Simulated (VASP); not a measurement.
Level of theory: revTPSS meta-GGA, VASP's PBE PAW potentials (set 64) (plane waves; VASP).

VASP ran on this input.

### INCAR
```
SYSTEM = Na2S
PREC = Accurate
ENCUT = 520
EDIFF = 1E-6
NELM = 100
ALGO = Normal
LREAL = .FALSE.
LASPH = .TRUE.
ISMEAR = 0
SIGMA = 0.05
METAGGA = RTPSS
LMIXTAU = .TRUE.
LWAVE = .FALSE.
LCHARG = .FALSE.
IBRION = 2
ISIF = 3
NSW = 60
EDIFFG = -0.02
```

POSCAR:
```
Na2S
1.0
  0.0000000000   3.2613232805   3.2613232805
  3.2613232805   0.0000000000   3.2613232805
  3.2613232805   3.2613232805   0.0000000000
Na S
2 1
Cartesian
  1.6306616403   1.6306616403   1.6306616403
  4.8919849207   4.8919849207   4.8919849207
  3.2613232805   0.0000000000   3.2613232805
```

File KPOINTS:
```
Automatic mesh
0
Gamma
5 5 5
0 0 0
```

POTCAR, in this order: Na_pv S (PBE.64 set). Program: vasp_std.

The resulting files:

File OUTCAR:
```
 ion  position               nearest neighbor table
   1  0.250  0.250  0.250-
   2  0.750  0.750  0.750-
   3  0.000  0.000  0.000-
  LATTYP: Found a face centered cubic cell.
 ALAT       =     6.5226465610
 Subroutine PRICEL returns:
 Original cell was already a primitive cell.
 Subroutine GETGRP returns: Found 48 space group operations
The static configuration has the point symmetry O_h .
The dynamic configuration has the point symmetry O_h .
 Subroutine INISYM returns: Found 48 space group operations
 Subroutine IBZKPT returns following result:
 Found     10 irreducible k-points:

 Following reciprocal coordinates:
            Coordinates               Weight
  0.000000  0.000000  0.000000      1.000000
  0.200000  0.000000  0.000000      8.000000
  0.400000  0.000000  0.000000      8.000000
  0.200000  0.200000  0.000000      6.000000
  0.400000  0.200000  0.000000     24.000000
 -0.400000  0.200000  0.000000     24.000000
 -0.200000  0.200000  0.000000     12.000000
  0.400000  0.400000  0.000000      6.000000
 -0.400000  0.400000  0.000000     12.000000
 -0.400000  0.400000  0.200000     24.000000
   k-points           NKPTS =     10   k-points in BZ     NKDIM =     10   number of bands    NBANDS=     14
   number of dos      NEDOS =    301   number of ions     NIONS =      3
   total plane-waves  NPLWV =  46656
   dimension x,y,z NGX =    36 NGY =   36 NGZ =   36
   dimension x,y,z NGXF=    72 NGYF=   72 NGZF=   72
   ions per type =               2   1
   PREC   = accura    normal or accurate (medium, high low for compatibility)
   ISTART =      0    job   : 0-new  1-cont  2-samecut
   ICHARG =      2    charge: 1-file 2-atom 10-const
   ISPIN  =      1    spin polarized calculation?
   LNONCOLLINEAR =      F non collinear calculations
   LSORBIT =      F    spin-orbit coupling
   INIWAV =      1    electr: 0-lowe 1-rand  2-diag
...
```

OSZICAR:
```
       N       E                     dE             d eps       ncg     rms          rms(c)
DAV:   1     0.157706624188E+03    0.15771E+03   -0.11290E+04   280   0.163E+03
DAV:   2     0.438645210194E+01   -0.15332E+03   -0.15128E+03   298   0.424E+02
DAV:   3    -0.101165675241E+02   -0.14503E+02   -0.13875E+02   392   0.124E+02
DAV:   4    -0.104396015965E+02   -0.32303E+00   -0.32285E+00   352   0.188E+01
DAV:   5    -0.104445534405E+02   -0.49518E-02   -0.49516E-02   394   0.241E+00    0.500E+00
DAV:   6    -0.139710841588E+02   -0.35265E+01   -0.72846E+00   280   0.379E+01    0.178E+00
DAV:   7    -0.134285102707E+02    0.54257E+00   -0.11181E+00   328   0.191E+01    0.147E+00
DAV:   8    -0.141994118198E+02   -0.77090E+00   -0.35975E-01   316   0.988E+00    0.115E+00
DAV:   9    -0.142054928364E+02   -0.60810E-02   -0.22227E-02   280   0.258E+00    0.733E-01
DAV:  10    -0.142339601225E+02   -0.28467E-01   -0.17045E-02   280   0.185E+00    0.351E-01
DAV:  11    -0.142114516085E+02    0.22509E-01   -0.87602E-02   280   0.337E+00    0.220E-01
DAV:  12    -0.142218298878E+02   -0.10378E-01   -0.17044E-02   280   0.166E+00    0.335E-01
DAV:  13    -0.142420199967E+02   -0.20190E-01   -0.94014E-02   280   0.340E+00    0.257E-01
DAV:  14    -0.142419714314E+02    0.48565E-04   -0.44553E-03   292   0.564E-01    0.432E-02
DAV:  15    -0.142425088996E+02   -0.53747E-03   -0.16495E-03   286   0.386E-01    0.611E-02
DAV:  16    -0.142426885218E+02   -0.17962E-03   -0.46600E-05   316   0.550E-02    0.524E-02
DAV:  17    -0.142429134111E+02   -0.22489E-03   -0.23169E-04   280   0.171E-01    0.224E-02
DAV:  18    -0.142429148228E+02   -0.14117E-05   -0.14184E-05   340   0.405E-02    0.125E-02
DAV:  19    -0.142429147838E+02    0.39040E-07   -0.28309E-06   304   0.116E-02
   1 F= -.14242915E+02 E0= -.14242915E+02  d E =-.142429E+02
       N       E                     dE             d eps       ncg     rms          rms(c)
DAV:   1    -0.142573325717E+02   -0.14418E-01   -0.39091E-01   340   0.112E+01    0.835E-01
DAV:   2    -0.142473408884E+02    0.99917E-02   -0.17905E-02   322   0.152E+00    0.394E-01
DAV:   3    -0.142447949928E+02    0.25459E-02   -0.43297E-03   316   0.103E+00    0.168E-01
DAV:   4    -0.142444973727E+02    0.29762E-03   -0.33361E-04   280   0.278E-01    0.927E-02
DAV:   5    -0.142438336010E+02    0.66377E-03   -0.75395E-04   280   0.233E-01    0.208E-02
DAV:   6    -0.142445375399E+02   -0.70394E-03   -0.14137E-04   280   0.108E-01    0.145E-02
DAV:   7    -0.142446194757E+02   -0.81936E-04   -0.45248E-05   280   0.527E-02    0.152E-02
DAV:   8    -0.142446150704E+02    0.44053E-05   -0.31255E-06   304   0.242E-02    0.444E-03
DAV:   9    -0.142446173248E+02   -0.22544E-05   -0.21490E-06   270   0.186E-02    0.170E-03
DAV:  10    -0.142446188581E+02   -0.15333E-05   -0.90678E-07   212   0.800E-03    0.623E-04
DAV:  11    -0.142446185685E+02    0.28952E-06   -0.13326E-07   146   0.461E-03
   2 F= -.14244619E+02 E0= -.14244619E+02  d E =-.170378E-02
       N       E                     dE             d eps       ncg     rms          rms(c)
DAV:   1    -0.142471557542E+02   -0.25369E-02   -0.71550E-02   340   0.474E+00    0.358E-01
DAV:   2    -0.142453482144E+02    0.18075E-02   -0.33449E-03   310   0.650E-01    0.169E-01
DAV:   3    -0.142448755662E+02    0.47265E-03   -0.79293E-04   316   0.439E-01    0.730E-02
DAV:   4    -0.142448162436E+02    0.59323E-04   -0.59210E-05   280   0.115E-01    0.407E-02
DAV:   5    -0.142446878453E+02    0.12840E-03   -0.13968E-04   280   0.972E-02    0.921E-03
DAV:   6    -0.142448115542E+02   -0.12371E-03   -0.24992E-05   280   0.426E-02    0.628E-03
DAV:   7    -0.142448279704E+02   -0.16416E-04   -0.83526E-06   280   0.216E-02    0.651E-03
DAV:   8    -0.142448268708E+02    0.10996E-05   -0.74366E-07   212   0.116E-02    0.157E-03
DAV:   9    -0.142448274407E+02   -0.56987E-06   -0.42614E-07   200   0.808E-03
   3 F= -.14244827E+02 E0= -.14244827E+02  d E =-.191266E-02
```

OUTCAR:
```
------------------------ aborting loop because EDIFF is reached ----------------------------------------
  FORCE on cell =-STRESS in cart. coord.  units (eV):
  Direction    XX          YY          ZZ          XY          YZ          ZX
  --------------------------------------------------------------------------------------
  Total        0.0087375      0.0087375      0.0087375     -0.0000000      0.0000000      0.0000000
  in kB        0.1984223      0.1984223      0.1984223     -0.0000000      0.0000000      0.0000000
  external PRESSURE =       0.1984223 kB  Pullay stress =       0.0000000 kB
  volume of cell :       70.55
      direct lattice vectors                 reciprocal lattice vectors
     0.000000000  3.279636884  3.279636884    -0.152455902  0.152455902  0.152455902
     3.279636884  0.000000000  3.279636884     0.152455902 -0.152455902  0.152455902
     3.279636884  3.279636884 -0.000000000     0.152455902  0.152455902 -0.152455902
 POSITION                                       TOTAL-FORCE (eV/Angst)
 -----------------------------------------------------------------------------------
      1.63982      1.63982      1.63982         0.000000      0.000000     -0.000000
      4.91946      4.91946      4.91946        -0.000000     -0.000000      0.000000
      0.00000      0.00000      0.00000        -0.000000      0.000000     -0.000000
 -----------------------------------------------------------------------------------
    total drift:                                0.000000      0.000000      0.000000
  FREE ENERGIE OF THE ION-ELECTRON SYSTEM (eV)
  ---------------------------------------------------
  free  energy   TOTEN  =       -14.2448274407 eV

  energy  without entropy=      -14.2448274407  energy(sigma->0) =      -14.24482744

 reached required accuracy - stopping structural energy minimisation
```
(Selected blocks of OUTCAR.)

### CONTCAR
```
Na2S
   1.00000000000000
     0.0000000000000000    3.2796368839873242    3.2796368839873242
     3.2796368839873242    0.0000000000000000    3.2796368839873242
     3.2796368839873242    3.2796368839873242   -0.0000000000000000
  Na              S
     2     1
Direct
     0.2500000000000000    0.2500000000000000    0.2500000000000000
     0.7500000000000000    0.7500000000000000    0.7500000000000000
     0.0000000000000000    0.0000000000000000    0.0000000000000000
```

The compound is Na2S in the antifluorite structure. This run relaxes it. Symmetry was kept, so distortions that lower it aren't found.
